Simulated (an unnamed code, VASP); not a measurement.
# Ru (0001) in two plane-wave programs, part 2 of 2

One calculation is typed for both programs; each brings its own data sets. How far apart do they land? The cell is taken from a series of runs on this material, whose earlier steps may have relaxed, scaled, displaced or heated it; both programs get it as it stands.

VASP 6.6.1 and the unnamed code.

So far: The starting structure; VASP: single point, PBE, pair 1; the unnamed code: single point, PBE, pair 1; Comparison.

### 5. VASP: single point, PBE, pair 2

Level of this step: PBE; plane waves and PAW (Ru_pv) (VASP).

With cell and atoms fixed, the geometry can't cause a difference; cores, projectors, grids and the points listed under the comparison can. This pair takes another cell of the material, with 8 atoms against 7 for the pair before.

INCAR

```
SYSTEM = Ru
PREC = Accurate
ENCUT = 400
EDIFF = 1E-06
NELM = 120
ISMEAR = -1
SIGMA = 0.1
LREAL = .FALSE.
ALGO = Normal
GGA = PE
NBANDS = 69
LASPH = .TRUE.
LORBIT = 11
LWAVE = .FALSE.
LCHARG = .FALSE.
ISIF = 2
LDIPOL = .TRUE.
IDIPOL = 3
DIPOL = 0.5 0.5 0.5
LVHAR = .TRUE.
GGA_COMPAT = .FALSE.
NELMDL = -8
KPAR = 4
```

POSCAR

```
Ru
1.0
    2.7000000000      0.0000000000      0.0000000000
    1.3500000000      2.3382685902      0.0000000000
    0.0000000000      0.0000000000     32.9688000000
Ru
8
Direct
    0.6666666666      0.6666666666      0.2729853680
    1.0000000000      1.0000000000      0.3378466914
    0.6666666666      0.6666666666      0.4027080149
    1.0000000000      1.0000000000      0.4675693383
    0.6666666666      0.6666666666      0.5324306617
    1.0000000000      1.0000000000      0.5972919851
    0.6666666666      0.6666666666      0.6621533086
    1.0000000000      1.0000000000      0.7270146320
```

KPOINTS

```
Automatic mesh
0
Gamma
17 17 1
0 0 0
```

The projector-augmented-wave data sets are Ru_pv (PBE family, release 64).

Command:

```sh
$ mpirun -np 4 vasp_std
```

Numbers of over 12 decimals in the logs are rounded to 6 here.

Output:

```text
[banner, memory and clock lines left out]
running    4 mpi-ranks, on    1 nodes
[...]
LDA part: xc-table for (Slater+PW92), standard interpolation
 POSCAR, INCAR and KPOINTS ok, starting setup
[...]
entering main loop
       N       E                     dE             d eps       ncg     rms          rms(c)
DAV:   1     0.113805883150E+04    0.11381E+04   -0.63846E+04  5698   0.135E+03
DAV:   2    -0.377587843496E+02   -0.11758E+04   -0.11288E+04  4920   0.456E+02
DAV:   3    -0.758113081695E+02   -0.38053E+02   -0.36276E+02  5684   0.798E+01
DAV:   4    -0.772446684163E+02   -0.14334E+01   -0.14039E+01  5494   0.120E+01
[...]
DAV:  30    -0.718385393244E+02   -0.14079E-05   -0.59108E-07  2702   0.439E-03    0.468E-03
DAV:  31    -0.718385411485E+02   -0.18241E-05   -0.38739E-07  2639   0.292E-03    0.283E-03
DAV:  32    -0.718385419108E+02   -0.76224E-06   -0.11983E-07  2380   0.189E-03
   1 F= -.71838542E+02 E0= -.71702031E+02  d E =-.273022E+00
```

From OUTCAR (step 5):

```text
  Total        0.1101729      0.1101729     -0.6683578      0.0000000     -0.0000000     -0.0000000
  in kB        0.8480548      0.8480548     -5.1446795      0.0000000     -0.0000000     -0.0000000
  external PRESSURE =      -1.1495233 kB  Pullay stress =       0.0000000 kB

 POSITION                                       TOTAL-FORCE (eV/Angst)
 -----------------------------------------------------------------------------------
      2.70000      1.55885      9.00000        -0.000000      0.000000      0.537408
      0.00000      0.00000     11.13840        -0.000000     -0.000000     -0.693392
      2.70000      1.55885     13.27680        -0.000000     -0.000000     -0.108353
      0.00000      0.00000     15.41520         0.000000     -0.000000      0.002161
      2.70000      1.55885     17.55360        -0.000000     -0.000000     -0.002161
      0.00000      0.00000     19.69200        -0.000000      0.000000      0.108353
      2.70000      1.55885     21.83040         0.000000      0.000000      0.693392
      0.00000      0.00000     23.96880         0.000000     -0.000000     -0.537408
 -----------------------------------------------------------------------------------
    total drift:                                0.000001      0.000001      0.000000

  FREE ENERGIE OF THE ION-ELECTRON SYSTEM (eV)
  ---------------------------------------------------
  free  energy   TOTEN  =       -71.8385419108 eV

  energy  without entropy=      -71.5655196363  energy(sigma->0) =      -71.70203077

[... 3 further parts left out ...]
[key lines of the parts left out:]
E-fermi :   4.3219
```

### 6. The unnamed code: single point, PBE, pair 2

The same cell, functional, mesh and smearing now go to the unnamed code, which takes its cutoff from its data sets.

The cell is taken from a series of runs on this material, whose earlier steps may have relaxed, scaled, displaced or heated it; both programs get it as it stands.

input.yaml

```yaml
crystal:
  lattice:
    - [2.7, 0.0, 0.0]
    - [1.35, 2.3382685902, 0.0]
    - [0.0, 0.0, 32.9688]
  atoms:
    - { symbol: Ru, position: [0.6666666667, 0.6666666667, 0.272985368] }
    - { symbol: Ru, position: [0.0, 0.0, 0.3378466914] }
    - { symbol: Ru, position: [0.6666666667, 0.6666666667, 0.4027080149] }
    - { symbol: Ru, position: [0.0, 0.0, 0.4675693383] }
    - { symbol: Ru, position: [0.6666666667, 0.6666666667, 0.5324306617] }
    - { symbol: Ru, position: [0.0, 0.0, 0.5972919851] }
    - { symbol: Ru, position: [0.6666666667, 0.6666666667, 0.6621533086] }
    - { symbol: Ru, position: [0.0, 0.0, 0.727014632] }
kpoints:
  mp_grid: { grid: [17, 17, 1] }
hamiltonian:
  xc: pbe
scf:
  occupations: { method: fermi_dirac, width: 0.1 }
  convergence: { dr2_threshold: 1.0e-09 }
efield:
  axis: 3
  dipole_correction: true
  ramp_position: 0.97
  ramp_width: 0.06
output:
  write_potential: true
  write_density: true
  volumetric_format: npy
```

Command:

```sh
$ dft run input.yaml --threads 2 --pin off --max-ram 3072MiB --backend cpu --events-out ev --progress --plain --runs-dir out
```

Output:

```text
[...]
Crystal: 8 atoms, lattice volume = 208.143 Å³
Basis set: ecut = 420 eV, 4137 PW (Γ)
Bands: 77, of which v1, the nominal top of the filled ones, is band 64 counted from 1 (63 counted from 0)
Symmetry: 6 space group operations
k-points: 33 of 289 (time reversal used)
[...]
k-point 0: bands = [... 60 lower, 7.9782, 8.6004, 8.7092, 8.7092, 9.1666, 9.1666, 9.7201, 9.7201, ... 9 higher]
  k-point 1: bands = [... 60 lower, 8.0676, 8.5223, 8.6304, 8.6558, 9.1132, 9.1265, 9.3902, 9.6857, ... 9 higher]
  k-point 2: bands = [... 60 lower, 8.2820, 8.3222, 8.3526, 8.6025, 8.8692, 8.9503, 9.0610, 9.3124, ... 9 higher]
  k-point 32: bands = [... 60 lower, 8.9608, 9.5813, 10.3605, 10.5178, 10.5257, 10.8285, 10.9580, 11.0549, ... 9 higher]
[key lines of the parts left out:]
SCF converged after 10 iterations
Free energy (F): -47027.491027 eV
Fermi energy:    9.896481 eV
Dipole field:    D = 0.000002 V/Å  (p = 0.000003 e·Å, saw-weighted, corrected)
Work function:   Φ+ = 5.0624 eV   Φ− = 5.0626 eV
```

Run time: 2.1 min. Hardware: 2 threads of Arm Neoverse N1, shared host.

### 7. Differences

What differs besides the data sets and the points named for the pairs above, as far as they apply: the data sets hold 128 valence electrons in the unnamed code (on its default PAW (the set named soft_2) files) and 112 in VASP. Total energies have different zeros and are not compared.

Compared:

```
                                   quantity  unnamed  VASP  difference
 work function, lower of the two faces (eV)    5.06  5.06        0.00
work function, higher of the two faces (eV)    5.06  5.06        0.00
```

Where the cell holds vacuum, a pressure given here is an average over it and none of the material.

### 8. The unnamed code: single point, PBE, pair 3

A single point takes one fixed geometry, so differences don't come from the geometry; what else differs is listed under the comparison. This pair takes another cell of the material, with 10 atoms against 8 for the pair before.

The cell is taken from a series of runs on this material, whose earlier steps may have relaxed, scaled, displaced or heated it; both programs get it as it stands.

input.yaml, the sections that differ from step 6:

```yaml
crystal:
  lattice:
    - [2.7, 0.0, 0.0]
    - [1.35, 2.3382685902, 0.0]
    - [0.0, 0.0, 37.2456]
  atoms:
    - { symbol: Ru, position: [0.6666666667, 0.6666666667, 0.2416392809] }
    - { symbol: Ru, position: [0.0, 0.0, 0.299052774] }
    - { symbol: Ru, position: [0.6666666667, 0.6666666667, 0.3564662672] }
    - { symbol: Ru, position: [0.0, 0.0, 0.4138797603] }
    - { symbol: Ru, position: [0.6666666667, 0.6666666667, 0.4712932534] }
    - { symbol: Ru, position: [0.0, 0.0, 0.5287067466] }
    - { symbol: Ru, position: [0.6666666667, 0.6666666667, 0.5861202397] }
    - { symbol: Ru, position: [0.0, 0.0, 0.6435337328] }
    - { symbol: Ru, position: [0.6666666667, 0.6666666667, 0.700947226] }
    - { symbol: Ru, position: [0.0, 0.0, 0.7583607191] }
# kpoints, hamiltonian, scf, efield, output: as in step 6
```

Output:

```text
[...]
Crystal: 10 atoms, lattice volume = 235.144 Å³
Basis set: ecut = 420 eV, 4631 PW (Γ)
Bands: 96, of which v1, the nominal top of the filled ones, is band 80 counted from 1 (79 counted from 0)
Symmetry: 6 space group operations
k-points: 33 of 289 (time reversal used)
[...]
k-point 1: bands = [... 76 lower, 9.8576, 10.1303, 10.1630, 10.4644, 10.5168, 10.5987, 10.9480, 10.9561, ... 12 higher]
  k-point 2: bands = [... 76 lower, 9.8397, 9.9072, 10.0564, 10.0989, 10.4395, 10.4504, 10.5330, 10.7960, ... 12 higher]
  k-point 32: bands = [... 76 lower, 10.9502, 11.5673, 12.0950, 12.1030, 12.2222, 12.3866, 12.4757, 12.5833, ... 12 higher]
[key lines of the parts left out:]
SCF converged after 11 iterations
Free energy (F): -58784.879435 eV
Fermi energy:    11.488348 eV
Dipole field:    D = 0.000008 V/Å  (p = 0.000011 e·Å, saw-weighted, corrected)
Work function:   Φ+ = 5.0598 eV   Φ− = 5.0602 eV
```

It took 3.1 min on 2 threads of Arm Neoverse N1, shared host.

### 9. VASP: single point, PBE, pair 3

The same cell, functional, mesh and smearing now go to VASP, with its own data sets.

INCAR, as its differences from that of step 5:

```diff
@@ -10,3 +10,3 @@
 GGA = PE
-NBANDS = 69
+NBANDS = 86
 LASPH = .TRUE.
```

POSCAR

```
Ru
1.0
    2.7000000000      0.0000000000      0.0000000000
    1.3500000000      2.3382685902      0.0000000000
    0.0000000000      0.0000000000     37.2456000000
Ru
10
Direct
    0.6666666666      0.6666666666      0.2416392809
    1.0000000000      1.0000000000      0.2990527740
    0.6666666666      0.6666666666      0.3564662672
    1.0000000000      1.0000000000      0.4138797603
    0.6666666666      0.6666666666      0.4712932534
    1.0000000000      1.0000000000      0.5287067466
    0.6666666666      0.6666666666      0.5861202397
    1.0000000000      1.0000000000      0.6435337328
    0.6666666666      0.6666666666      0.7009472260
    1.0000000000      1.0000000000      0.7583607191
```

KPOINTS is that of step 5.

Command:

```sh
$ mpirun -np 4 vasp_std
```

Output:

```text
[banner, memory and clock lines left out]
running    4 mpi-ranks, on    1 nodes
[...]
LDA part: xc-table for (Slater+PW92), standard interpolation
 POSCAR, INCAR and KPOINTS ok, starting setup
[...]
entering main loop
       N       E                     dE             d eps       ncg     rms          rms(c)
DAV:   1     0.148582513049E+04    0.14858E+04   -0.79140E+04  6820   0.138E+03
DAV:   2    -0.429941266156E+02   -0.15288E+04   -0.14711E+04  6118   0.471E+02
DAV:   3    -0.949950100583E+02   -0.52001E+02   -0.49600E+02  7068   0.854E+01
DAV:   4    -0.970215948334E+02   -0.20266E+01   -0.19611E+01  7182   0.128E+01
[...]
DAV:  35    -0.903143264264E+02   -0.32444E-05   -0.11494E-06  3522   0.511E-03    0.755E-03
DAV:  36    -0.903143299698E+02   -0.35434E-05   -0.56114E-07  3240   0.440E-03    0.551E-03
DAV:  37    -0.903143309383E+02   -0.96851E-06   -0.25146E-07  3196   0.258E-03
   1 F= -.90314331E+02 E0= -.90144503E+02  d E =-.339656E+00
```

OUTCAR, selected parts (step 9):

```text
  Total        1.1868335      1.1868335      0.0438494      0.0000000      0.0000000      0.0000000
  in kB        8.0866239      8.0866239      0.2987726      0.0000000      0.0000000      0.0000000
  external PRESSURE =       5.4906734 kB  Pullay stress =       0.0000000 kB

 POSITION                                       TOTAL-FORCE (eV/Angst)
 -----------------------------------------------------------------------------------
      2.70000      1.55885      9.00000        -0.000000     -0.000000      0.550895
      0.00000      0.00000     11.13840        -0.000000      0.000000     -0.701237
      2.70000      1.55885     13.27680        -0.000000      0.000000     -0.148693
      0.00000      0.00000     15.41520         0.000000     -0.000000      0.050378
      2.70000      1.55885     17.55360         0.000000     -0.000000      0.081496
      0.00000      0.00000     19.69200        -0.000000     -0.000000     -0.081496
      2.70000      1.55885     21.83040         0.000000      0.000000     -0.050378
      0.00000      0.00000     23.96880        -0.000000     -0.000000      0.148693
      2.70000      1.55885     26.10720         0.000000     -0.000000      0.701237
      0.00000      0.00000     28.24560         0.000000     -0.000000     -0.550895
 -----------------------------------------------------------------------------------
    total drift:                                0.000001      0.000001     -0.000000

  FREE ENERGIE OF THE ION-ELECTRON SYSTEM (eV)
  ---------------------------------------------------
  free  energy   TOTEN  =       -90.3143309383 eV

  energy  without entropy=      -89.9746751536  energy(sigma->0) =      -90.14450305

[... 3 further parts left out ...]
[key lines of the parts left out:]
E-fermi :   5.3203
```

### 10. Comparison

What differs besides the data sets and the points named for the pairs above, as far as they apply: the data sets hold 160 valence electrons in the unnamed code (on its default PAW (the set named soft_2) files) and 140 in VASP. Total energies have different zeros and are not compared.

The two programs side by side:

```
                                   quantity  unnamed  VASP  difference
 work function, lower of the two faces (eV)    5.06  5.06        0.00
work function, higher of the two faces (eV)    5.06  5.06        0.00
```

Where the cell holds vacuum, a pressure given here is an average over it and none of the material.

### 11. What came out

```
difference in work function, higher of the two faces (single point, PBE, pair 1) : 0.0024 eV
difference in work function, higher of the two faces (single point, PBE, pair 2) : 4.5e-4 eV
difference in work function, lower of the two faces (single point, PBE, pair 3)  : -8.6e-4 eV
```

**Reading.** The difference in work function, higher of the two faces is 0.0024 eV (single point, PBE, pair 1). The data sets hold unlike numbers of valence electrons (112 in the unnamed code and 98 in VASP, 128 in the unnamed code and 112 in VASP and 160 in the unnamed code and 140 in VASP), so part of the differences may come from the potentials. 1 further pair of this series is not shown here. Such differences can come from data sets, numerical settings and the points named under the comparisons, not from the functional's error against experiment.

[Lines on the potential files, build, host, timing and source positions are cut from VASP's logs without a mark.]

[Logs are printed without paths, hosts, clocks, repeated set-up lines and the standing remarks that a program may print on its own settings, such as how far it seeks lower states.]

[Hosts, paths, dates, database ids (printed as entryN), source tags and the programs' standing remarks are cut or masked in the printed files.]

[VASP runs that did not converge can be left out without a line of their own.]
